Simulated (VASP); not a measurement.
# Mg3SiC (an interface model) in VASP: work function with PBE+D3(BJ)

Aim: the work function of Mg3SiC (an interface model) with PBE+D3(BJ).

All numbers are computed with VASP 6.6.1; they aren't measurements. Logs are shortened: lines on timing, memory, paths and dates and some standing lists are left out, and cuts for length are marked.

### 1 Starting point

The cell holds a interface, 5 atoms: a = 3.134 Å, b = 3.134 Å, c = 21.986 Å, α = 90.00°, β = 90.00°, γ = 120.00°.

The cell was built by a generator and needn't be a form met in nature.

### 2 Work function, PBE+D3(BJ)

INCAR reads:

```
ALGO = Normal
DIPOL = 0.5 0.5 0.533
EDIFF = 1E-7
ENCUT = 520
GGA = PE
IDIPOL = 3
ISIF = 2
ISMEAR = 1
IVDW = 12
KPAR = 2
LASPH = True
LCHARG = True
LDIPOL = True
LREAL = False
LVACPOTAV = True
LVHAR = True
LWAVE = False
NELM = 80
PREC = Accurate
SIGMA = 0.1
```

KPOINTS reads:

```
k-points
0
Gamma
  12 12 1
```

POSCAR reads:

```
Mg3SiC                                  
1.0
    3.1343704200      0.0000000000      0.0000000000
   -1.5671852100      2.7144444300      0.0000000000
    0.0000000000      0.0000000000     21.9859595600
  Mg              Si              C             
     3     1     1
Selective dynamics
Direct
     0.6666669999999968    0.3333330000000032    0.3183850100000001   F   F   F
     0.3333330000000032    0.6666669999999968    0.4358985979648656   T   T   T
     0.6666669999999968    0.3333330000000032    0.5520010376515355   T   T   T
     0.6666669999999968    0.3333330000000032    0.7015325706226996   T   T   T
     1.0000000000000000    0.0000000000000000    0.7035814291825040   T   T   T
```

Potentials or basis: VASP PAW PBE potentials, release 64 (Mg, Si, C).

Launch:

```
> cat potpaw_PBE.64/Mg/POTCAR potpaw_PBE.64/Si/POTCAR potpaw_PBE.64/C/POTCAR > POTCAR
> mpirun -np 2 vasp_std > vasp.out
```

OUTCAR:

```text
EDIFF = 1E-7
   ENCUT = 520
   GGA = PE
   ISIF = 2
   ISMEAR = 1
   IVDW = 12
   LASPH = True
   LREAL = False
   NELM = 80
   PREC = Accurate
 IVDW          = 12

 ion  position               nearest neighbor table
   1  0.667  0.333  0.318-   2 3.15   2 3.15   2 3.15
   2  0.333  0.667  0.436-   3 3.13   3 3.13   3 3.13   1 3.15   1 3.15   1 3.15
   3  0.667  0.333  0.552-   2 3.13   2 3.13   2 3.13   4 3.29
   4  0.667  0.333  0.702-   5 1.81   5 1.81   5 1.81   3 3.29
   5  0.000  0.000  0.704-   4 1.81   4 1.81   4 1.81

  LATTYP: Found a hexagonal cell.
 ALAT       =     3.1343704200
 C/A-ratio  =     7.0144739179

  Lattice vectors:

 A1 = (   3.1343704200,   0.0000000000,   0.0000000000)
 A2 = (  -1.5671852100,   2.7144444300,   0.0000000000)
 A3 = (   0.0000000000,   0.0000000000,  21.9859595600)

Analysis of symmetry for initial positions (statically):
=====================================================================
 Subroutine PRICEL returns:
 Original cell was already a primitive cell.

 Routine SETGRP: Setting up the symmetry group for a
 hexagonal supercell.

 Subroutine GETGRP returns: Found  6 space group operations
 (whereof  6 operations were pure point group operations)
 out of a pool of 24 trial point group operations.

The static configuration has the point symmetry C_3v.

Analysis of symmetry for dynamics (positions and initial velocities):
=====================================================================
 Subroutine PRICEL returns:
 Original cell was already a primitive cell.

 Routine SETGRP: Setting up the symmetry group for a
 hexagonal supercell.

 Subroutine GETGRP returns: Found  6 space group operations
 (whereof  6 operations were pure point group operations)
 out of a pool of 24 trial point group operations.

The dynamic configuration has the point symmetry C_3v.

Analysis of constrained symmetry for selective dynamics:
=====================================================================
 Subroutine PRICEL returns:
 Original cell was already a primitive cell.

 Routine SETGRP: Setting up the symmetry group for a
 hexagonal supercell.

 Subroutine GETGRP returns: Found  6 space group operations
 (whereof  6 operations were pure point group operations)
 out of a pool of 24 trial point group operations.
[... 115 lines left out ...]
   EFERMI =   0.00;   METHOD = LEGACY
   ISMEAR =     1;   SIGMA  =   0.10  broadening in eV -4-tet -1-fermi 0-gaus
   EFERMI_NEDOS =   21; number of points for ismear=-14 and -15
   IALGO  =     38    algorithm
   IMIX   =      4    mixing-type and parameters
     AMIX     =   0.40;   BMIX     =  1.00
     AMIX_MAG =   1.60;   BMIX_MAG =  1.00
  volume/ion in A,a.u.               =      37.41       252.47
  Fermi-wavevector in a.u.,A,eV,Ry     =   0.689909  1.303739  6.476029  0.475975
  Thomas-Fermi vector in A             =   1.771128
   LORBIT       =      0    0 simple, 1 ext, 2 COOP (PROOUT), +10 PAW based schemes
   GGA     = PE    functional components
   LHFCALC =     F    Hartree Fock is set to
   AEXX    =    0.0000 exact exchange contribution
   IVDW    =    12    specifies the selected vdW correction
   LEPSILON=     F    determine dielectric tensor
   LRPA    =     F    only Hartree local field effects (RPA)
 non-spin polarized calculation
 Methfessel and Paxton  Order N= 1 SIGMA  =   0.10
  energy-cutoff  :      520.00
  volume of cell :      187.06
 maximum number of plane-waves:      5068
 NGX is ok and might be reduce to    24
   NGX = 11   NGY = 11   NGZ = 81

 dipolmoment           0.000000      0.000000      0.001070 electrons x Angstroem

 number of electron      14.0000001 magnetization

 dipolmoment           0.000000      0.000000     -0.000443 electrons x Angstroem

 Free energy of the ion-electron system (eV)
  ---------------------------------------------------
  ext. energy  EPLUGINS =         0.00000000
  ---------------------------------------------------
  free energy    TOTEN  =       -17.92730314 eV

  energy without entropy =      -17.92894438  energy(sigma->0) =      -17.92785022

 E-fermi :   0.1794     XC(G=0):  -5.2366

 val. band max:        0.1350568001   @ k =   0.3333   0.2500   0.0000
 cond. band min:       0.1805730837   @ k =   0.3333   0.3333   0.0000
 fundamental gap:      0.0455162836
 Fermi energy:         0.1794043180

 k-point     1 :       0.0000    0.0000    0.0000
  band No.  band energies     occupation
      1     -14.9942      2.00000
      2      -6.5288      2.00000
      3      -5.7208      2.00000
      4      -4.8100      2.00000
      5      -2.8233      2.00000
      6      -2.8233      2.00000
      7      -2.8075      2.00000
      8      -0.6264      2.00000
      9       1.6423     -0.00000
     10       2.9210      0.00000
     11       3.5572      0.00000
[... 239 lines left out ...]
 k-point    19 :       0.3333    0.3333    0.0000
  band No.  band energies     occupation
      1     -11.5724      2.00000
      2      -8.7290      2.00000
      3      -6.9972      2.00000
      4      -1.5915      2.00000
      5      -0.0873      2.00106
      6      -0.0038      2.02646
      7       0.1806      0.98022
      8       0.3684     -0.02242
      9       0.8306     -0.00000
     10       1.1985     -0.00000
     11       2.4629      0.00000

------------------------ aborting loop because EDIFF is reached ----------------------------------------

 Edisp (eV)   -1.06893

 E8    (eV) :    -0.4589

  FORCE on cell =-STRESS in cart. coord.  units (eV):
  Direction    XX          YY          ZZ          XY          YZ          ZX
  --------------------------------------------------------------------------------------
  -------------------------------------------------------------------------------------
  Total      -2.01305    -2.01305     0.10248     0.00000    -0.00000    -0.00000
  in kB     -17.24202   -17.24202     0.87776     0.00000    -0.00000    -0.00000
  external pressure =      -11.20 kB  Pullay stress =        0.00 kB

 VOLUME and BASIS-vectors are now :
 -----------------------------------------------------------------------------
  energy-cutoff  :      520.00
  volume of cell :      187.06
      direct lattice vectors                 reciprocal lattice vectors
     3.134370420  0.000000000  0.000000000     0.319043338  0.184199755  0.000000000
    -1.567185210  2.714444430  0.000000000     0.000000000  0.368399511  0.000000000
     0.000000000  0.000000000 21.985959560     0.000000000  0.000000000  0.045483573

 POSITION                                       TOTAL-FORCE (eV/Angst)
 -----------------------------------------------------------------------------------
      1.56719      0.90481      7.00000         0.000000      0.000000     -0.007311
     -0.00000      1.80963      9.58365         0.000000      0.000000     -0.017118
      1.56719      0.90481     12.13627         0.000000     -0.000000      0.011932
      1.56719      0.90481     15.42387        -0.000000     -0.000000      0.016459
      0.00000      0.00000     15.46891         0.000000      0.000000     -0.003962
 -----------------------------------------------------------------------------------
    total drift:                                0.000107     -0.000062     -0.000205

  FREE ENERGIE OF THE ION-ELECTRON SYSTEM (eV)
  ---------------------------------------------------
  free  energy   TOTEN  =       -18.9962293764 eV

  energy  without entropy=      -18.9978706163  energy(sigma->0) =      -18.99677646

 vacuum level on the upper side and lower side of the slab         3.868         3.876
```

stdout:

```text
POSCAR found type information on POSCAR MgSiC
 POSCAR found :  3 types and       5 ions
 scaLAPACK will be used
 LDA part: xc-table for (Slater+PW92), standard interpolation
 POSCAR, INCAR and KPOINTS ok, starting setup
 FFT: planning ... GRIDC
 FFT: planning ... GRID_SOFT
 FFT: planning ... GRID
 WAVECAR not read
 entering main loop
 -----------------------------------------------------------------------------
|                                                                             |
|           W    W    AA    RRRRR   N    N  II  N    N   GGGG   !!!           |
|           W    W   A  A   R    R  NN   N  II  NN   N  G    G  !!!           |
|           W    W  A    A  R    R  N N  N  II  N N  N  G       !!!           |
|           W WW W  AAAAAA  RRRRR   N  N N  II  N  N N  G  GGG   !            |
|           WW  WW  A    A  R   R   N   NN  II  N   NN  G    G                |
|           W    W  A    A  R    R  N    N  II  N    N   GGGG   !!!           |
|                                                                             |
|     Did not find any points to average over, which means that no vacuum     |
|     field-free region was found. Please increase the size of  your cell     |
|     in the dimension of the dipole correction to obtain accurate            |
|     workfunction values.                                                    |
|                                                                             |
 -----------------------------------------------------------------------------
```

It took 73 s on 2 MPI ranks of Intel Xeon Platinum 8375C at 2.90GHz (Ice Lake), shared host; peak memory 0.31 GiB.

What came out:

```
Free energy                     : -18.9962 eV
Largest force                   : 0.017 eV/Å
Band gap on the k mesh          : none (metal or under the smearing width)
Dispersion energy per atom      : -0.214 eV
Work function of the upper face : 3.69 eV
Work function of the lower face : 3.70 eV
```

Forces on the atoms (eV/Å):
```
Mg   0.000  0.000 -0.007
Mg   0.000  0.000 -0.017
Mg   0.000  0.000  0.012
Si   0.000  0.000  0.016
C    0.000  0.000 -0.004
```

Levels at points of the mesh, in eV from the Fermi level:
| k point | band 4 | band 5 | band 6 | band 7 | band 8 | band 9 | band 10 | band 11 |
| --- | --- | --- | --- | --- | --- | --- | --- | --- |
| (0.00, 0.00, 0.00) | -4.99 | -3.00 | -3.00 | -2.99 | -0.81 | 1.46 | 2.74 | 3.38 |
| (0.50, 0.00, 0.00) | -2.58 | -1.73 | -1.65 | -0.79 | -0.19 | 0.51 | 1.53 | 2.10 |
